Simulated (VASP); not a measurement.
# Gap of AsN, level by level, part 2 of 6

How does the gap of AsN depend on the functional? The cell is invented: it takes the structure of a Materials Project entry for AsP (space group 160 there), with some of its atoms replaced by other elements, volume scaled by an estimate. It may not be a known or stable phase. LASPH is on for some levels and off for others; the table marks which.

VASP 6.6.1, plane waves and PAW; the level of theory is named at each step.

Still holding for the runs below: The k-mesh is coarse for a metal.

So far. Step 2 (Rough relaxation of the start cell): It ends with a largest force of 0.013 eV/Å and a pressure of 0.19 GPa. The relaxed cell has a = 3.023, c = 11.110 Å (conventional setting).

## Step 3: Bands with PBE, k 5×5×5

Level of this step: PBE; plane waves and PAW (As, N); invented cell (VASP).

The mesh alone shows little of the dispersion and can miss band extrema, so KPOINTS_OPT adds a path through the symmetry points after the self-consistent cycle.

The input, INCAR:

```
SYSTEM = AsN
PREC = Accurate
ENCUT = 520
EDIFF = 1E-06
NELM = 100
ISMEAR = 0
SIGMA = 0.02
LREAL = .FALSE.
ALGO = Normal
GGA = PE
NBANDS = 17
LORBIT = 11
LWAVE = .FALSE.
LCHARG = .FALSE.
KPAR = 4
```

The input, POSCAR:

```
AsN
1.0
    1.5114398648      0.8726303735      3.7032867518
   -1.5114398648      0.8726303735      3.7032867518
    0.0000000000     -1.7452607470      3.7032867518
As N
1 1
Direct
    0.2095845238      0.2095845238      0.2095845238
    0.7904154762      0.7904154762      0.7904154762
```

The input, KPOINTS:

```
Automatic mesh
0
Gamma
5 5 5
0 0 0
```

The input, KPOINTS_OPT:

```
Line mode
16
Line-mode
Reciprocal
  0.00000000   0.00000000   0.00000000 GAMMA
  0.50000000   0.00000000   0.00000000 L

  0.50000000   0.00000000   0.00000000 L
  0.50000000   0.20368311  -0.20368311 B1

  0.79631689   0.50000000   0.20368311 B
  0.50000000   0.50000000   0.50000000 Z

  0.50000000   0.50000000   0.50000000 Z
  0.00000000   0.00000000   0.00000000 GAMMA

  0.00000000   0.00000000   0.00000000 GAMMA
  0.35184155   0.00000000  -0.35184155 X

  0.64815845   0.35184155   0.00000000 Q
  0.50000000   0.50000000   0.00000000 F

  0.50000000   0.50000000   0.00000000 F
  0.64815845   0.64815845   0.20368311 P1

  0.64815845   0.64815845   0.20368311 P1
  0.50000000   0.50000000   0.50000000 Z

  0.50000000   0.00000000   0.00000000 L
  0.79631689   0.35184155   0.35184155 P
```

Potentials, in the order of the species: As and N (PBE family, release 64).

The run is started by

```console
$ mpirun -np 4 vasp_std
```

Log:

```text
[... set-up lines as in an earlier step ...]
 entering main loop
       N       E                     dE             d eps       ncg     rms          rms(c)
DAV:   1     0.277904460296E+02    0.27790E+02   -0.45621E+03   646   0.514E+02
DAV:   2    -0.118381039257E+02   -0.39629E+02   -0.37533E+02   853   0.124E+02
DAV:   3    -0.132708349322E+02   -0.14327E+01   -0.14288E+01   781   0.211E+01
DAV:   4    -0.132753740107E+02   -0.45391E-02   -0.45389E-02   820   0.136E+00
DAV:   5    -0.132753877784E+02   -0.13768E-04   -0.13768E-04   822   0.676E-02    0.833E+00
DAV:   6    -0.118501369705E+02    0.14253E+01   -0.13647E+01   740   0.130E+01    0.376E+00
DAV:   7    -0.117254827894E+02    0.12465E+00   -0.10384E+00   689   0.441E+00    0.229E+00
DAV:   8    -0.117099563337E+02    0.15526E-01   -0.86112E-02   791   0.160E+00    0.320E-01
DAV:   9    -0.117089937841E+02    0.96255E-03   -0.54127E-03   729   0.350E-01    0.127E-01
DAV:  10    -0.117090968551E+02   -0.10307E-03   -0.61800E-04   789   0.125E-01    0.313E-02
DAV:  11    -0.117091324365E+02   -0.35581E-04   -0.49838E-05   769   0.414E-02    0.213E-02
DAV:  12    -0.117091360746E+02   -0.36381E-05   -0.46526E-06   766   0.111E-02    0.287E-03
DAV:  13    -0.117091361666E+02   -0.91999E-07   -0.31438E-07   578   0.303E-03
   1 F= -.11709136E+02 E0= -.11709136E+02  d E =-.597565E-11
 Start KPOINTS_OPT (optional k-point list driver)
k-point batch [1-19\144]
       N       E                     dE             ncg
DAV:   1     0.366505367575E+03   -0.43446E+04      646
DAV:   2    -0.370669742491E+03   -0.73718E+03      892
DAV:   3    -0.398426033227E+03   -0.27756E+02      770
DAV:   4    -0.398503811349E+03   -0.77778E-01      876
DAV:   5    -0.398503995983E+03   -0.18463E-03      766
DAV:   6    -0.398503996642E+03   -0.65933E-06      722
[...]
k-point batch [134-144\144]
       N       E                     dE             ncg
DAV:   1     0.277878056726E+04   -0.46841E+04      374
DAV:   2     0.235744660757E+04   -0.42133E+03      497
DAV:   3     0.234428801722E+04   -0.13159E+02      464
DAV:   4     0.234424970594E+04   -0.38311E-01      448
DAV:   5     0.234424960496E+04   -0.10098E-03      433
DAV:   6     0.234424960458E+04   -0.38497E-06      357
```

Elapsed: 10 s, on 4 MPI ranks of Intel Xeon Platinum 8488C (Sapphire Rapids), shared host; peak memory 0.67 GiB; 39 s of CPU time.

Parts of OUTCAR (step 3):

```text
  LATTYP: Found a trigonal (rhomboedric) cell.
 ALAT       =     4.0939305074
 COS(alpha) =     0.7273968203

The static configuration has the point symmetry C_3v.

 Found     19 irreducible k-points:

   k-points           NKPTS =     19   k-points in BZ     NKDIM =     19   number of bands    NBANDS=     17

   dimension x,y,z NGX =    30 NGY =   30 NGZ =   30
   dimension x,y,z NGXF=    60 NGYF=   60 NGZF=   60

   ENCUT  =  520.0 eV  38.22 Ry    6.18 a.u.   7.61  7.61  7.61*2*pi/ulx,y,z

   NELECT =      10.0000    total number of electrons

 E-fermi :   5.4244

 k-point     1 :       0.0000    0.0000    0.0000
  band No.  band energies     occupation
      1     -13.4252      2.00000
      2      -2.3651      2.00000
      3       2.2980      2.00000
      4       2.4735      2.00000
      5       2.4735      2.00000
      6       7.1763      0.00000
      7      10.3334      0.00000
      8      10.3334      0.00000
      9      15.3578      0.00000
     10      18.1274      0.00000
    ...

 k-point     2 :       0.2000    0.0000   -0.0000
  band No.  band energies     occupation
      1     -12.7363      2.00000
      2      -2.9488      2.00000
      3       0.5686      2.00000
      4       1.8096      2.00000
      5       3.0254      2.00000
      6       7.6516      0.00000
      7       9.5041      0.00000
      8      10.6326      0.00000
      9      13.9210      0.00000
     10      16.3745      0.00000
    ...

  Total        0.1613874      0.1613875      0.5427571      0.0000000     -0.0000000      0.0000000
  in kB        8.8230841      8.8230873     29.6726503      0.0000000     -0.0000000      0.0000000
  external PRESSURE =      15.7729405 kB  Pullay stress =       0.0000000 kB

  energy-cutoff  :      520.00
  volume of cell :       29.31
      direct lattice vectors                 reciprocal lattice vectors
     1.511439865  0.872630373  3.703286752     0.330810383  0.190993428  0.090010133
    -1.511439865  0.872630373  3.703286752    -0.330810383  0.190993428  0.090010133
     0.000000000 -1.745260747  3.703286752     0.000000000 -0.381986857  0.090010133

 POSITION                                       TOTAL-FORCE (eV/Angst)
 -----------------------------------------------------------------------------------
      0.00000      0.00000      2.32845         0.000000      0.000000     -0.039010
      0.00000      0.00000      8.78141         0.000000     -0.000000      0.039010
 -----------------------------------------------------------------------------------
    total drift:                               -0.000000      0.000010      0.000238

  FREE ENERGIE OF THE ION-ELECTRON SYSTEM (eV)
  ---------------------------------------------------
  free  energy   TOTEN  =       -11.7091361666 eV

  energy  without entropy=      -11.7091361666  energy(sigma->0) =      -11.70913617

 total charge
# of ion       s       p       d       tot
------------------------------------------
    1        1.309   1.272   0.112   2.693
    2        1.295   2.336   0.000   3.631
--------------------------------------------------
tot          2.604   3.608   0.112   6.324

[... 1 part as in an earlier step ...]

[... 7 further parts left out ...]
```

Spin-orbit coupling is off here; it would split degenerate levels.

This step gave:

| Item | Value |
| --- | --- |
| SCF cycles | 13 |
| bands | 17 |
| irreducible k-points | 19 |
| free energy (TOTEN) | -11.71 eV |
| Fermi energy | 5.424 eV |
| pressure | 1.577 GPa |

The electronic bands at the labelled points (eV, zero at the Fermi level; # counts the bands kept):

```
          point      #1     #2     #3     #4     #5    #6    #7
              Γ   -7.79  -3.13  -2.95  -2.95   1.75  4.91  4.91
0.47 of the way   -8.72  -5.05  -3.79  -2.22   1.85  4.16  5.22
              L  -11.85  -4.66  -4.59  -1.47  -0.20  3.40  5.00
0.47 of the way  -11.67  -6.64  -4.11  -1.91   0.87  4.03  4.65
             B1  -11.43  -7.52  -4.64  -2.38   1.98  4.18  5.97
      jump to B  -11.43  -7.52  -4.64  -2.38   1.98  4.18  5.97
0.47 of the way   -9.62  -6.44  -4.84  -0.46   2.96  3.55  5.50
              Z   -9.93  -2.94  -2.94  -0.33   1.49  4.48  4.48
0.47 of the way   -9.13  -2.94  -2.94  -1.44   1.62  4.67  4.67
              Γ   -7.79  -3.13  -2.95  -2.95   1.75  4.91  4.91
0.53 of the way   -9.67  -5.36  -4.56  -2.17   1.90  3.95  4.49
              X  -11.51  -7.65  -4.07  -2.84   1.92  4.07  5.98
      jump to Q  -11.51  -7.65  -4.07  -2.84   1.92  4.07  5.98
0.47 of the way  -11.44  -6.67  -4.57  -3.32   2.28  4.94  5.45
              F  -11.50  -5.49  -4.80  -3.58   1.36  5.08  5.99
0.47 of the way  -11.48  -5.62  -4.78  -3.32   1.32  5.06  5.92
             P1  -11.41  -5.88  -4.71  -2.63   1.18  4.98  5.70
0.47 of the way   -9.57  -6.34  -3.89  -0.41   1.92  4.50  5.33
              Z   -9.93  -2.94  -2.94  -0.33   1.49  4.48  4.48
      jump to L  -11.85  -4.66  -4.59  -1.47  -0.20  3.40  5.00
0.47 of the way  -11.74  -5.14  -4.63  -1.84   0.31  3.96  5.20
              P  -11.41  -5.88  -4.71  -2.63   1.18  4.98  5.70
```

Of the projections kept (As, N), the largest for each band there; the rest of the weight can lie on other orbitals:

```csv
point,#1,#2,#3,#4,#5,#6,#7
Γ,As 0.54,N 0.82,N 0.79,N 0.79,As 0.70,As 0.89,As 0.89
L,As 0.76,N 0.60,N 0.66,As 0.53,N 0.56,As 0.74,As 0.70
B1,As 0.80,N 0.51,N 0.64,As 0.52,N 0.54,N 0.55,N 0.57
B,As 0.80,N 0.51,N 0.64,As 0.52,N 0.54,N 0.55,N 0.57
Z,As 0.57,N 0.79,N 0.79,N 0.73,As 0.50,As 0.90,As 0.90
Γ,As 0.54,N 0.82,N 0.79,N 0.79,As 0.70,As 0.89,As 0.89
```

The electronic bands as a text plot (rows in eV, shown from -8.0 to 4.4 only; labels by their first letter):

```
    4.1 | *****    *******    *        * **   **         * *   *
    3.6 |      ****       *  *          *  ***            *  **
    3.1 |                 ***
    2.6 | **            **             ***      *
    2.0 |*  *          *     *        *   *    * *       ***
    1.5 |    *       **       ********     ****   *** ***   *
    1.0 |           *                                *          *
    0.5 |     *    *                                           *
    0.0 |      ****        ****                          ******
   -0.5 |                 *    **                       *
   -1.0 |                *       *
   -1.6 |     ******              *                    *     **
   -2.1 |    *      *  **          *      ***         *        *
   -2.6 | ***        **                ***   ***     *          *
   -3.1 |***                  **********        **         **
   -3.6 | * *        *       **       *      *    ***    ***
   -4.1 |  * **    ** *     *          *** ** ***      **
   -4.7 |   *  ****        * *          ***      ******      ****
   -5.2 |    **   *    *  *               *               *   **
   -5.7 |               *   *              *      ****   *      *
   -6.2 |          *     * *                          *
   -6.7 |           *     *                 *    *     **
   -7.2 |              **                    *  *
   -7.7 |***         **             ****      **
         Γ       L    B|B      Z     Γ        X|Q  F P      Z|L P
```

There is no gap at this level.

## Step 4: Bands with LDA, k 5×5×5

This step: LDA; plane waves and PAW (As, N); invented cell (VASP 6.6.1).

LDA, the lowest rung, knows the local density alone.

INCAR, as its differences from that of step 3:

```diff
@@ -9,3 +9,3 @@
 ALGO = Normal
-GGA = PE
+GGA = CA
 NBANDS = 17
```

POSCAR is that of step 3.

KPOINTS is that of step 3.

KPOINTS_OPT is that of step 3.

The run is started by

```console
$ mpirun -np 4 vasp_std
```

Log:

```text
[banner, memory and clock lines left out]
running    4 mpi-ranks, on    1 nodes
 distrk:  each k-point on    1 cores,    4 groups
 distr:  one band on    1 cores,    1 groups

 POSCAR found type information on POSCAR AsN
 POSCAR found :  2 types and       2 ions
|                                                                             |
|               ----> ADVICE to this user running VASP <----                  |
|                                                                             |
|     You enforced a specific xc type in the INCAR file but a different       |
|     [... a line on the potential file left out ...]
|     I HOPE YOU KNOW WHAT YOU ARE DOING!                                     |
|                                                                             |

 LDA part: xc-table for (Slater(with rela. corr.)+CA(PZ))
 , standard interpolation
 POSCAR, INCAR and KPOINTS ok, starting setup
 FFT: planning ... GRIDC
 FFT: planning ... GRID_SOFT
 FFT: planning ... GRID
 WAVECAR not read
 entering main loop
       N       E                     dE             d eps       ncg     rms          rms(c)
DAV:   1     0.260944833081E+02    0.26094E+02   -0.45544E+03   646   0.514E+02
DAV:   2    -0.132881004417E+02   -0.39383E+02   -0.37300E+02   853   0.124E+02
DAV:   3    -0.147142122271E+02   -0.14261E+01   -0.14221E+01   781   0.210E+01
DAV:   4    -0.147186358540E+02   -0.44236E-02   -0.44234E-02   812   0.134E+00
DAV:   5    -0.147186483782E+02   -0.12524E-04   -0.12524E-04   823   0.650E-02    0.795E+00
DAV:   6    -0.134571434660E+02    0.12615E+01   -0.12231E+01   740   0.121E+01    0.377E+00
DAV:   7    -0.133180334436E+02    0.13911E+00   -0.10104E+00   713   0.424E+00    0.229E+00
DAV:   8    -0.132879239658E+02    0.30109E-01   -0.12386E-01   766   0.175E+00    0.449E-01
DAV:   9    -0.132860256754E+02    0.18983E-02   -0.56219E-03   721   0.381E-01    0.139E-01
DAV:  10    -0.132859274256E+02    0.98250E-04   -0.56949E-04   812   0.117E-01    0.354E-02
DAV:  11    -0.132859329462E+02   -0.55206E-05   -0.51710E-05   696   0.400E-02    0.239E-02
DAV:  12    -0.132859321286E+02    0.81770E-06   -0.23042E-06   812   0.724E-03
   1 F= -.13285932E+02 E0= -.13285932E+02  d E =-.672240E-06
 Start KPOINTS_OPT (optional k-point list driver)
k-point batch [1-19\144]
       N       E                     dE             ncg
DAV:   1     0.310542568481E+03   -0.44006E+04      646
DAV:   2    -0.422022253250E+03   -0.73256E+03      884
DAV:   3    -0.449618555821E+03   -0.27596E+02      761
DAV:   4    -0.449692708572E+03   -0.74153E-01      876
DAV:   5    -0.449692870675E+03   -0.16210E-03      776
DAV:   6    -0.449692871208E+03   -0.53282E-06      722
[...]
k-point batch [134-144\144]
       N       E                     dE             ncg
DAV:   1     0.274681118910E+04   -0.47161E+04      374
DAV:   2     0.232744279573E+04   -0.41937E+03      497
DAV:   3     0.231431483826E+04   -0.13128E+02      465
DAV:   4     0.231427798414E+04   -0.36854E-01      449
DAV:   5     0.231427789316E+04   -0.90973E-04      433
DAV:   6     0.231427789284E+04   -0.32291E-06      333
```

Run time: 9.8 s. Hardware: 4 MPI ranks; peak memory 0.59 GiB.

Parts of OUTCAR (step 4):

```text
The static configuration has the point symmetry C_3v.

 Found     19 irreducible k-points:

   NELECT =      10.0000    total number of electrons

 E-fermi :   5.0855

 k-point     1 :       0.0000    0.0000    0.0000
  band No.  band energies     occupation
      1     -13.6316      2.00000
      2      -2.5427      2.00000
      3       1.9297      2.00000
      4       2.1691      2.00000
      5       2.1691      2.00000
      6       6.8248      0.00000
      7       9.9499      0.00000
      8       9.9499      0.00000
      9      14.8584      0.00000
     10      17.6932      0.00000
    ...

 k-point     2 :       0.2000    0.0000   -0.0000
  band No.  band energies     occupation
      1     -12.9313      2.00000
      2      -3.1402      2.00000
      3       0.2433      2.00000
      4       1.4988      2.00000
      5       2.6831      2.00000
      6       7.2771      0.00000
      7       9.1410      0.00000
      8      10.2576      0.00000
      9      13.4528      0.00000
     10      15.9173      0.00000
    ...

  Total       -1.1316759     -1.1316764     -0.6237209      0.0000000      0.0000000      0.0000000
  in kB      -61.8689690    -61.8689918    -34.0989587      0.0000000      0.0000000      0.0000000
  external PRESSURE =     -52.6123065 kB  Pullay stress =       0.0000000 kB

 POSITION                                       TOTAL-FORCE (eV/Angst)
 -----------------------------------------------------------------------------------
      0.00000      0.00000      2.32845         0.000000      0.000000     -0.355079
      0.00000      0.00000      8.78141         0.000000      0.000000      0.355079
 -----------------------------------------------------------------------------------
    total drift:                                0.000000      0.000010      0.000406

  FREE ENERGIE OF THE ION-ELECTRON SYSTEM (eV)
  ---------------------------------------------------
  free  energy   TOTEN  =       -13.2859321286 eV

  energy  without entropy=      -13.2859314563  energy(sigma->0) =      -13.28593179

 total charge
# of ion       s       p       d       tot
------------------------------------------
    1        1.318   1.275   0.112   2.704
    2        1.277   2.328   0.000   3.605
--------------------------------------------------
tot          2.595   3.603   0.112   6.309

[... 8 parts as in an earlier step ...]

[... 5 further parts left out ...]
```

The PAW data sets were made with PBE, though LDA sets exist; this is a small mismatch. At this level the cell is under a tension of 5.3 GPa, so at these settings it is away from equilibrium.

Numbers from this step:

```
SCF cycles          : 12
free energy (TOTEN) : -13.29 eV
Fermi energy        : 5.085 eV
pressure            : -5.261 GPa
```

Electronic bands along the path, in eV, zero at the Fermi level; # counts the bands kept:

```csv
point,#1,#2,#3,#4,#5,#6,#7
Γ,-7.63,-3.16,-2.92,-2.92,1.74,4.86,4.86
0.47 of the way,-8.58,-5.03,-3.76,-2.21,1.82,4.12,5.19
L,-11.86,-4.59,-4.57,-1.43,-0.23,3.30,4.97
0.47 of the way,-11.68,-6.64,-4.04,-1.86,0.85,3.98,4.57
B1,-11.43,-7.53,-4.60,-2.34,1.96,4.15,5.91
jump to B,-11.43,-7.53,-4.60,-2.34,1.96,4.15,5.91
0.47 of the way,-9.52,-6.46,-4.83,-0.41,2.94,3.53,5.46
Z,-9.86,-2.90,-2.90,-0.33,1.56,4.43,4.43
0.47 of the way,-9.03,-2.91,-2.91,-1.42,1.64,4.62,4.62
Γ,-7.63,-3.16,-2.92,-2.92,1.74,4.86,4.86
0.53 of the way,-9.58,-5.36,-4.51,-2.15,1.87,3.89,4.45
X,-11.53,-7.67,-4.01,-2.82,1.91,4.03,5.92
jump to Q,-11.53,-7.67,-4.01,-2.82,1.91,4.03,5.92
0.47 of the way,-11.44,-6.66,-4.53,-3.32,2.27,4.92,5.39
F,-11.51,-5.43,-4.78,-3.59,1.32,5.03,5.97
0.47 of the way,-11.48,-5.57,-4.76,-3.31,1.29,5.00,5.90
P1,-11.40,-5.84,-4.69,-2.60,1.15,4.92,5.67
0.47 of the way,-9.47,-6.36,-3.87,-0.37,1.90,4.48,5.29
Z,-9.86,-2.90,-2.90,-0.33,1.56,4.43,4.43
jump to L,-11.86,-4.59,-4.57,-1.43,-0.23,3.30,4.97
0.47 of the way,-11.74,-5.08,-4.61,-1.80,0.29,3.88,5.17
P,-11.40,-5.84,-4.69,-2.60,1.15,4.92,5.67
```

Of the projections kept (As, N), the largest for each band there; the rest of the weight can lie on other orbitals:

| point | #1 | #2 | #3 | #4 | #5 | #6 | #7 |
| --- | --- | --- | --- | --- | --- | --- | --- |
| Γ | As 0.53 | N 0.82 | N 0.79 | N 0.79 | As 0.69 | As 0.89 | As 0.89 |
| L | As 0.75 | N 0.60 | N 0.66 | As 0.53 | N 0.57 | As 0.74 | As 0.70 |
| B1 | As 0.80 | N 0.51 | N 0.64 | As 0.52 | N 0.55 | N 0.55 | N 0.57 |
| B | As 0.80 | N 0.51 | N 0.64 | As 0.52 | N 0.55 | N 0.55 | N 0.57 |
| Z | As 0.57 | N 0.79 | N 0.79 | N 0.73 | N 0.51 | As 0.90 | As 0.90 |
| Γ | As 0.53 | N 0.82 | N 0.79 | N 0.79 | As 0.69 | As 0.89 | As 0.89 |

The electronic bands as a text plot (rows in eV, shown from -8.0 to 4.3 only; labels by their first letter):

```
    4.1 | *****    *******    *        * **   **         ***   *
    3.5 |      ****       ** *          *  ***               **
    3.0 |                 ***
    2.5 | **            **             ***      **
    2.0 |*  *          *     *        *   *    *        ****
    1.5 |    *       **       ********     ****   *** **    *
    1.0 |           *                                *          *
    0.5 |     *    *                                           *
   -0.1 |      ****        ****                          ******
   -0.6 |                 *    **                       *
   -1.1 |                *       *                     *
   -1.6 |     ******    *         *                          **
   -2.1 |    *      *  *           *      ****        *        *
   -2.6 | ***        **                ***    **     *          *
   -3.1 |***                  **********        **  *     ***
   -3.6 | * *        *       **       *     ***   **     * *
   -4.2 |  * **   *** *    **          *** *   **      **
   -4.7 |   *  ***           *          ***      ******   *  ****
   -5.2 |    **   *    *  *               *        *          **
   -5.7 |          *    *   *              *      * **   *      *
   -6.2 |                * *                          *
   -6.7 |           *     *                 *    *     **
   -7.2 |              **                    *  *
   -7.7 |***         **             ****      **
         Γ       L    B|B      Z     Γ        X|Q  F P      Z|L P
```

Force by atom:

```
atom  x (eV/Å)  y (eV/Å)  z (eV/Å)   size
 As1     0.000     0.000    -0.355  0.355
  N2     0.000     0.000     0.355  0.355
```

There is no gap at this level.

(Continued in part 3 of 6.)

[Lines on the potential files, build, host, timing and source positions are cut from VASP's logs without a mark.]

[Logs are printed without paths, hosts, clocks, repeated set-up lines and the standing remarks that a program may print on its own settings, such as how far it seeks lower states.]

[Hosts, paths, dates, database ids (printed as entryN), source tags and the programs' standing remarks are cut or masked in the printed files.]

[A measured line is paired with the nearest computed mode of its activity, which favours agreement.]

[In band tables of VASP the shares of atoms and orbitals are scaled to a sum of 1 inside the atoms' spheres.]
